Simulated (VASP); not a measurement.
VASP runs on PbO (space group P4/nmm) share one base input (LDA (Ceperley-Alder, Perdew-Zunger), plane waves, VASP's LDA PAW potentials (set 64)) and change the settings named in each case.

INCAR:
```
# general
SYSTEM  = PbO
PREC    = Accurate
ENCUT   = 400
LREAL   = .FALSE.
LASPH   = .TRUE.

# electronic loop
EDIFF   = 1E-6
NELM    = 100
ALGO    = Normal
LMAXMIX = 4

# smearing
ISMEAR  = 0
SIGMA   = 0.1

# ions
ISIF    = 2

# output
LWAVE   = .FALSE.
LCHARG  = .FALSE.
```

File POSCAR:
```
PbO
1
    3.9995100000     0.0000000000     0.0000000000
    0.0000000000     3.9995100000     0.0000000000
    0.0000000000     0.0000000000     5.2598200000
Pb O
2 2
Direct
  0.5000000000   0.0000000000   0.2259700000
  0.0000000000   0.5000000000   0.7740300000
  0.5000000000   0.5000000000   0.0000000000
  0.0000000000   0.0000000000   0.0000000000
```

File KPOINTS:
```
Automatic
0
gamma
  11 11 8
0 0 0
```

POTCAR, in this order: Pb_d O (LDA.64 set). Program: vasp_std.

```tsv
change	pressure (GPa)	largest force (eV/Å)
base run	-5.60	0.307
EDIFF = 1E-01	-2.64	0.349
EDIFF = 1E-02	-5.44	0.307
EDIFF = 1E-03	-5.52	0.314
EDIFF = 1E-04	-5.74	0.309
EDIFF = 1E-05	-5.57	0.307
EDIFF = 1E-06	-5.60	0.307
EDIFF = 1E-08	-5.60	0.307
EDIFF = 1E-10	-5.60	0.307
EDIFF = 1E-12	-5.60	0.307
```

At EDIFF = 1E-01 the electronic loop stops well before self-consistency, so the pressure comes out at -2.64 GPa instead of -5.60 GPa. From 1E-06 down, neither column changes at the digits shown.

Energies of different potentials or functionals have different zeros.  Unless said otherwise, spin-orbit coupling is left out, though it shifts the bands of the heavy elements here. At 400 eV the pressure can carry a Pulay error.

Left out are runs that ran out of time, are held back, or changed the cell or the kind of run, fixed moments of cells without a moment, rows past the twelfth, gaps on odd meshes, pressures of charged cells and columns that move by less than the noise.

The structure comes from a computed database's PbO entry; how it stands against other phases isn't given here. The cell was not relaxed at this level, forces remain on its atoms.
